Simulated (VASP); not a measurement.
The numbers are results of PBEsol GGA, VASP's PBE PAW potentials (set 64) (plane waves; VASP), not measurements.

A VASP calculation is set up with these files.

File KPOINTS:
```
Automatic mesh
0
Gamma
10 10 10
0 0 0
```

INCAR:
```
! general
SYSTEM =SnP
PREC   =Accurate
ENCUT  =400
LREAL  =F
LASPH  =T

! electronic loop
EDIFF  =1E-6   ! SCF stop (eV)
NELM   =100   ! most electronic steps
ALGO   =Normal
LMAXMIX=4   ! l cut-off of mixed one-centre charges

! smearing
ISMEAR =1
SIGMA  =0.1   ! width (eV)

! functional
GGA    =PS   ! PBEsol

! ions
IBRION =2   ! conjugate gradients
NSW    =60   ! most ionic steps
ISIF   =3   ! ions, shape and volume
EDIFFG =-0.01   ! ionic stop

! output
LWAVE  =F
LCHARG =F
```

POSCAR:
```
SnP
1
   -0.0000000000     2.7593368809     2.7593368809
    2.7593368809     0.0000000000     2.7593368809
    2.7593368809     2.7593368809     0.0000000000
Sn P
1 1
Direct
  0.5000000000   0.5000000000   0.5000000000
  0.0000000000   0.0000000000   0.0000000000
```

POTCAR, in this order: Sn_d P (PBE.64 set). Program: vasp_std.

Output

OSZICAR:
```
       N       E                     dE             d eps       ncg     rms          rms(c)
DAV:   1     0.976873526884E+02    0.97687E+02   -0.85246E+03  1245   0.165E+03
DAV:   2    -0.251160198150E+01   -0.10020E+03   -0.98154E+02  1302   0.352E+02
DAV:   3    -0.101414905033E+02   -0.76299E+01   -0.74380E+01  1542   0.873E+01
DAV:   4    -0.103160663101E+02   -0.17458E+00   -0.17439E+00  1387   0.141E+01
DAV:   5    -0.103205782609E+02   -0.45120E-02   -0.45117E-02  1667   0.233E+00    0.387E+00
DAV:   6    -0.101472100739E+02    0.17337E+00   -0.39101E-01  1684   0.719E+00    0.236E+00
DAV:   7    -0.101361108259E+02    0.11099E-01   -0.73113E-02  1577   0.224E+00    0.958E-01
DAV:   8    -0.101344071692E+02    0.17037E-02   -0.67434E-03  1465   0.972E-01    0.938E-02
DAV:   9    -0.101343211605E+02    0.86009E-04   -0.65309E-04  1651   0.323E-01    0.637E-02
DAV:  10    -0.101343310482E+02   -0.98877E-05   -0.57465E-05  1431   0.602E-02    0.191E-02
DAV:  11    -0.101343312600E+02   -0.21181E-06   -0.10684E-05  1712   0.387E-02    0.480E-03
DAV:  12    -0.101343312666E+02   -0.65720E-08   -0.84003E-07   796   0.117E-02
   1 F= -.10134331E+02 E0= -.10134133E+02  d E =-.101343E+02
```

OUTCAR:
```
------------------------ aborting loop because EDIFF is reached ----------------------------------------
  FORCE on cell =-STRESS in cart. coord.  units (eV):
  Direction    XX          YY          ZZ          XY          YZ          ZX
  --------------------------------------------------------------------------------------
  Total       -0.0120603     -0.0120603     -0.0120603      0.0000000      0.0000000      0.0000000
  in kB       -0.4598603     -0.4598603     -0.4598603      0.0000000      0.0000000      0.0000000
  external PRESSURE =      -0.4598603 kB  Pullay stress =       0.0000000 kB
  volume of cell :       42.02
      direct lattice vectors                 reciprocal lattice vectors
     0.000000000  2.759336881  2.759336881    -0.181202956  0.181202956  0.181202956
     2.759336881  0.000000000  2.759336881     0.181202956 -0.181202956  0.181202956
     2.759336881  2.759336881  0.000000000     0.181202956  0.181202956 -0.181202956
  FREE ENERGIE OF THE ION-ELECTRON SYSTEM (eV)
  ---------------------------------------------------
  free  energy   TOTEN  =       -10.1343312666 eV

  energy  without entropy=      -10.1337358473  energy(sigma->0) =      -10.13413279

 reached required accuracy - stopping structural energy minimisation
```
(Selected blocks of OUTCAR.)

The structure comes from a computed database's SnP entry (Fm-3m); how it stands against other phases isn't given here. It was relaxed first. The start is the result of an earlier pass. The electron count is odd and the run is not spin-polarised, which forces a metal.
